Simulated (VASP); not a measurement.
# YTe3 (Fm-3m) in VASP: a series of runs, part 2 of 2

VASP 6.6.1. The steps go on from the part before.

### Step 3. Relaxation of cell and atoms, PBE

This run uses another cell than the first one, of 28.53 Å³/atom.

INCAR reads:

```
  ALGO = Normal
  EDIFF = 1E-7
  EDIFFG = -0.01
  ENCUT = 600
  GGA = PE
  IBRION = 2
  ISIF = 3
  ISMEAR = 0
  LASPH = T
  LCHARG = F
  LREAL = F
  LWAVE = F
  NELM = 100
  NSW = 100
  PREC = Accurate
  SIGMA = 0.1
```

KPOINTS reads:

```
k-points
0
Gamma
  10 10 10
```

POSCAR reads:

```
YTe3
1.0
    0.0000000000      3.8497507651      3.8497507651
    3.8497507651      0.0000000000      3.8497507651
    3.8497507651      3.8497507651      0.0000000000
Y Te
1 3
Direct
    0.5000000000      0.5000000000      0.5000000000
    0.0000000000      0.0000000000      0.0000000000
    0.2500000000      0.2500000000      0.2500000000
    0.7500000000      0.7500000000      0.7500000000
```

Potentials or basis: VASP PAW PBE potentials, release 64 (Y_sv, Te).

Launch:

```bash
> cat potpaw_PBE.64/Y_sv/POTCAR potpaw_PBE.64/Te/POTCAR > POTCAR
> mpirun -np 1 vasp_std > vasp.out
```

Wall time 3.2 min (1 thread of Intel Xeon 6975P-C (Granite Rapids), shared host); peak memory 0.44 GiB.

Results (log left out):

```
Free energy                           : -17.5007 eV
Relaxed volume                        : 28.64 Å³/atom
Relaxed cell                          : a = 5.451 Å, b = 5.451 Å, c = 5.451 Å, α = 60.00°, β = 60.00°, γ = 60.00°
Space group after relaxing (to 0.1 Å) : Fm-3m (No. 225)
Energy gained by relaxing             : 0.1 meV/atom
Ionic steps                           : 3
Pressure after relaxing               : 0.0 GPa
Band gap on the k mesh                : zero (an odd number of electrons rules out a gap without spin polarisation)
```

Step by step:
```
step  energy change (eV)  largest force (eV/Å)  pressure (GPa)  volume (Å³)
   1              0.0000                0.0000            0.21       114.11
   2             -0.0002                0.0000           -0.09       114.74
   3             -0.0003                0.0000            0.00       114.54
```

Final structure:
```
CELL_PARAMETERS angstrom
0.00000 3.85460 3.85460
3.85460 0.00000 3.85460
3.85460 3.85460 0.00000
ATOMIC_POSITIONS crystal
Y 0.50000 0.50000 0.50000
Te 0.00000 0.00000 0.00000
Te 0.25000 0.25000 0.25000
Te 0.75000 0.75000 0.75000
```

Levels at points of the mesh, in eV from the Fermi level:
| k point | band 12 | band 13 | band 14 | band 15 | band 16 | band 17 |
| --- | --- | --- | --- | --- | --- | --- |
| (0.00, 0.00, 0.00) | -3.08 | -3.08 | 0.07 | 0.07 | 0.07 | 0.81 |
| (0.50, 0.00, 0.00) | -2.39 | -1.09 | -0.37 | -0.37 | 0.75 | 2.67 |
| (0.50, 0.50, 0.00) | -0.96 | -0.96 | 0.29 | 0.95 | 0.95 | 1.50 |

Caveat: spin-orbit coupling is left out, which moves the levels of the heavy elements; an odd number of electrons without spin polarisation forces a metal; a magnetic or distorted state may lie lower.

### Step 4. Single point, PBE

This run uses another cell than the first one, of 36.37 Å³/atom.

INCAR reads:

```
ALGO = Normal
EDIFF = 1E-6
ENCUT = 520
GGA = PE
ISIF = 2
ISMEAR = 0
LASPH = T
LCHARG = F
LREAL = F
LWAVE = F
NBANDS = 22
NELM = 100
PREC = Accurate
SIGMA = 0.1
```

KPOINTS reads:

```
k-points
0
Gamma
  4 4 4
```

POSCAR reads:

```
YTe3
1.0
    0.0000000000      4.1744523000      4.1744523000
    4.1744523000      0.0000000000      4.1744523000
    4.1744523000      4.1744523000      0.0000000000
Y Te
1 3
Direct
    0.5000000000      0.5000000000      0.5000000000
    0.0000000000      0.0000000000      0.0000000000
    0.2500000000      0.2500000000      0.2500000000
    0.7500000000      0.7500000000      0.7500000000
```

Launch:

```bash
> cat potpaw_PBE.64/Y_sv/POTCAR potpaw_PBE.64/Te/POTCAR > POTCAR
> mpirun -np 1 vasp_std > vasp.out
```

Run time: 26 s. Hardware: 1 thread of Intel Xeon 6975P-C (Granite Rapids), shared host; peak memory 0.33 GiB.

Results (log left out):

```yaml
Free_energy: -16.5365 eV
Pressure: -7.7 GPa
Band_gap_on_the_k_mesh: zero (an odd number of electrons rules out a gap without spin polarisation)
```

Levels at points of the mesh, in eV from the Fermi level:
```tsv
k point	band 11	band 12	band 13	band 14	band 15	band 16	band 17	band 18	band 19	band 20
(0.00, 0.00, 0.00)	-2.32	-2.32	-2.32	-0.08	-0.08	-0.08	1.00	1.00	1.92	3.05
(0.50, 0.00, 0.00)	-1.84	-1.84	-1.19	-0.28	-0.28	0.30	1.95	2.20	2.20	3.18
(0.50, 0.50, 0.00)	-1.22	-0.82	-0.82	0.04	0.58	0.58	1.21	1.48	1.80	2.38
```

Caveat: the cell stands under tension; spin-orbit coupling is left out, which moves the levels of the heavy elements; an odd number of electrons without spin polarisation forces a metal; a magnetic or distorted state may lie lower.

### Step 5. Single point, PBE

This run uses another cell than the first one, of 28.53 Å³/atom.

INCAR reads:

```
PREC     = Accurate       # precision mode
ENCUT    = 520            # plane-wave cutoff, eV
EDIFF    = 1E-7           # SCF threshold, eV
ISMEAR   = 0              # smearing method
SIGMA    = 0.1            # smearing width, eV
LREAL    = False          # projectors in reciprocal space
LASPH    = True           # aspherical terms in the spheres
NELM     = 100            # most SCF steps
ALGO     = Normal         # electronic algorithm
ISIF     = 2              # what is computed and relaxed
LWAVE    = False          # write WAVECAR
LCHARG   = False          # write CHGCAR
GGA      = PE             # functional
NBANDS   = 22             # bands
```

KPOINTS reads:

```
Automatic mesh
0
Gamma
  4 4 4
```

POSCAR reads:

```
YTe3
1.0
    0.0000000000      3.8497507651      3.8497507651
    3.8497507651      0.0000000000      3.8497507651
    3.8497507651      3.8497507651      0.0000000000
Y Te
1 3
Direct
    0.5000000000      0.5000000000      0.5000000000
    0.0000000000      0.0000000000      0.0000000000
    0.2500000000      0.2500000000      0.2500000000
    0.7500000000      0.7500000000      0.7500000000
```

Launch:

```bash
> cat potpaw_PBE.64/Y_sv/POTCAR potpaw_PBE.64/Te/POTCAR > POTCAR
> mpirun -np 1 vasp_std > vasp.out
```

Wall time 19 s (1 thread of Intel Xeon 6975P-C (Granite Rapids), shared host); peak memory 0.25 GiB.

Results (log left out):

| Property | Result |
| --- | --- |
| Free energy | -17.4861 eV |
| Pressure | 0.0 GPa |
| Band gap on the k mesh | zero (an odd number of electrons rules out a gap without spin polarisation) |

Levels at points of the mesh, in eV from the Fermi level:
| k point | band 11 | band 12 | band 13 | band 14 | band 15 | band 16 | band 17 | band 18 |
| --- | --- | --- | --- | --- | --- | --- | --- | --- |
| (0.00, 0.00, 0.00) | -3.15 | -3.15 | -3.15 | 0.00 | 0.00 | 0.00 | 0.73 | 0.73 |
| (0.50, 0.00, 0.00) | -2.47 | -2.47 | -1.16 | -0.44 | -0.44 | 0.70 | 2.60 | 2.90 |
| (0.50, 0.50, 0.00) | -1.20 | -1.04 | -1.04 | 0.22 | 0.90 | 0.90 | 1.43 | 1.58 |

Caveat: spin-orbit coupling is left out, which moves the levels of the heavy elements; an odd number of electrons without spin polarisation forces a metal; a magnetic or distorted state may lie lower.

### Step 6. Relaxation of cell and atoms, PBE

This run uses another cell than the first one, of 36.37 Å³/atom.

INCAR reads:

```
  ALGO = Normal
  EDIFF = 1E-7
  EDIFFG = -0.04
  ENCUT = 600
  GGA = PE
  IBRION = 2
  ISIF = 3
  ISMEAR = 0
  LASPH = T
  LCHARG = F
  LREAL = F
  LWAVE = F
  NELM = 100
  NSW = 90
  PREC = Accurate
  SIGMA = 0.1
```

KPOINTS reads:

```
k-points
0
Gamma
  4 4 4
```

POSCAR reads:

```
YTe3
1.0
    0.0000000000      4.1744523000      4.1744523000
    4.1744523000      0.0000000000      4.1744523000
    4.1744523000      4.1744523000      0.0000000000
Y Te
1 3
Direct
    0.5000000000      0.5000000000      0.5000000000
    0.0000000000      0.0000000000      0.0000000000
    0.2500000000      0.2500000000      0.2500000000
    0.7500000000      0.7500000000      0.7500000000
```

Potentials or basis: VASP PAW PBE potentials, release 64 (Y_sv, Te).

Launch:

```bash
> cat potpaw_PBE.64/Y_sv/POTCAR potpaw_PBE.64/Te/POTCAR > POTCAR
> mpirun -np 1 vasp_std > vasp.out
```

Run time: 71 s. Hardware: 1 thread of Intel Xeon 6975P-C (Granite Rapids), shared host; peak memory 0.35 GiB.

Results (log left out):

| Property | Result |
| --- | --- |
| Free energy | -17.4868 eV |
| Relaxed volume | 28.49 Å³/atom |
| Relaxed cell | a = 5.442 Å, b = 5.442 Å, c = 5.442 Å, α = 60.00°, β = 60.00°, γ = 60.00° |
| Space group after relaxing (to 0.1 Å) | Fm-3m (No. 225) |
| Energy gained by relaxing | 237.6 meV/atom |
| Ionic steps | 3 |
| Pressure after relaxing | 0.0 GPa |
| Band gap on the k mesh | zero (an odd number of electrons rules out a gap without spin polarisation) |

The path:
```
step  energy change (eV)  largest force (eV/Å)  pressure (GPa)  volume (Å³)
   1              0.0000                0.0000           -7.67       145.49
   2             -0.9428                0.0000            1.13       111.81
   3             -0.9505                0.0000            0.03       113.96
```

Final structure:
```
Y Te
1.0
     0.00000    3.84803    3.84803
     3.84803    0.00000    3.84803
     3.84803    3.84803    0.00000
Y Te
1 3
Direct
  0.50000 0.50000 0.50000
  0.00000 0.00000 0.00000
  0.25000 0.25000 0.25000
  0.75000 0.75000 0.75000
```

Levels at points of the mesh, in eV from the Fermi level:
| k point | band 10 | band 11 | band 12 | band 13 | band 14 | band 15 | band 16 | band 17 | band 18 |
| --- | --- | --- | --- | --- | --- | --- | --- | --- | --- |
| (0.00, 0.00, 0.00) | -3.74 | -3.16 | -3.16 | -3.16 | 0.00 | 0.00 | 0.00 | 0.73 | 0.73 |
| (0.50, 0.00, 0.00) | -3.82 | -2.48 | -2.48 | -1.16 | -0.44 | -0.44 | 0.70 | 2.60 | 2.90 |
| (0.50, 0.50, 0.00) | -3.79 | -1.20 | -1.04 | -1.04 | 0.22 | 0.90 | 0.90 | 1.43 | 1.58 |

Caveat: the volume moved by over 15 % at a fixed basis, so the end points are rough; spin-orbit coupling is left out, which moves the levels of the heavy elements; an odd number of electrons without spin polarisation forces a metal; a magnetic or distorted state may lie lower.

### Step 7. Summary

| task | cell | k mesh | cutoff (eV) | gap on the mesh (eV) | pressure (GPa) | relaxed volume (Å³/atom) |
| --- | --- | --- | --- | --- | --- | --- |
| single point | a = 5.452 Å, angles 60.0°, 4 atoms | 10 × 10 × 10 | 520 | none | 0.0 | - |
| relaxation of cell and atoms | relaxed from a = 5.444 Å, angles 60.0°, 4 atoms | 10 × 10 × 10 | 600 | none | 0.0 | 28.64 |
| single point | a = 5.904 Å, angles 60.0°, 4 atoms | 4 × 4 × 4 | 520 | none | -7.7 | - |
| single point | a = 5.444 Å, angles 60.0°, 4 atoms | 4 × 4 × 4 | 520 | none | 0.0 | - |
| relaxation of cell and atoms | relaxed from a = 5.904 Å, angles 60.0°, 4 atoms | 4 × 4 × 4 | 600 | none | 0.0 | 28.49 |

Alike in all rows: level PBE; potentials or basis VASP PAW PBE potentials, release 64 (Y_sv, Te); no spin polarisation; smearing gaussian 0.1 eV.

Caveats: spin-orbit coupling is left out, which moves the levels of the heavy elements; an odd number of electrons without spin polarisation forces a metal; a magnetic or distorted state may lie lower; the cell stands under tension (at least some runs); the volume moved by over 15 % at a fixed basis, so the end points are rough (at least some runs).

Absolute energies hang on the potentials; compare differences alone.
